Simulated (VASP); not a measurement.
A convergence study with VASP on CaF2 (fluorite): one setting is varied, all else stays as given below, so the limit is that of these other settings.

```
CELL_PARAMETERS angstrom
      0.00000     2.73000     2.73000
      2.73000     0.00000     2.73000
      2.73000     2.73000     0.00000
ATOMIC_POSITIONS crystal
  Ca 0.00000 0.00000 0.00000
  F  0.25000 0.25000 0.25000
  F  0.75000 0.75000 0.75000
```

Calculation: PBEsol GGA, VASP's PBE PAW potentials (set 64) (plane waves; VASP). The tightest run used: 700 eV cut-off, 16×16×16 Γ-centred mesh, tetrahedra with Blöchl corrections, potentials Ca_sv F.

Gaps are read on the run's mesh, which can miss a band edge.

### Question
The settings run are 3×3×3 mesh; 4×4×4 mesh; 5×5×5 mesh; 6×6×6 mesh; 7×7×7 mesh; 8×8×8 mesh; 9×9×9 mesh; 10×10×10 mesh; 11×11×11 mesh; 12×12×12 mesh; 13×13×13 mesh; 14×14×14 mesh; 15×15×15 mesh; 16×16×16 mesh. From which on does the gap on the mesh stay within 0.02 eV of the tightest run?

### Answer
From 8×8×8 mesh on: it is off by 0.000 there and by no more than 0.02 in any finer run, while 7×7×7 mesh is off by 0.031.
| setting | E (eV/atom) | gap on the mesh (eV) | irreducible k-points | difference judged (eV) |
|---|---|---|---|---|
| 3×3×3 mesh | -5.9683 | 7.263 | 4 | 0.160 |
| 4×4×4 mesh | -5.9689 | 7.103 | 8 | 0.000 |
| 5×5×5 mesh | -5.9689 | 7.166 | 10 | 0.063 |
| 6×6×6 mesh | -5.9688 | 7.103 | 16 | 0.000 |
| 7×7×7 mesh | -5.9688 | 7.134 | 20 | 0.031 |
| 8×8×8 mesh | -5.9689 | 7.103 | 29 | 0.000 |
| 9×9×9 mesh | -5.9688 | 7.121 | 35 | 0.018 |
| 10×10×10 mesh | -5.9688 | 7.103 | 47 | 0.000 |
| 11×11×11 mesh | -5.9689 | 7.115 | 56 | 0.012 |
| 12×12×12 mesh | -5.9688 | 7.103 | 72 | 0.000 |
| 13×13×13 mesh | -5.9688 | 7.111 | 84 | 0.008 |
| 14×14×14 mesh | -5.9689 | 7.103 | 104 | 0.000 |
| 15×15×15 mesh | -5.9688 | 7.109 | 120 | 0.006 |
| 16×16×16 mesh | -5.9688 | 7.103 | 145 | 0.000 |

The compound is CaF2 in the fluorite structure. The cell was not relaxed at this level.
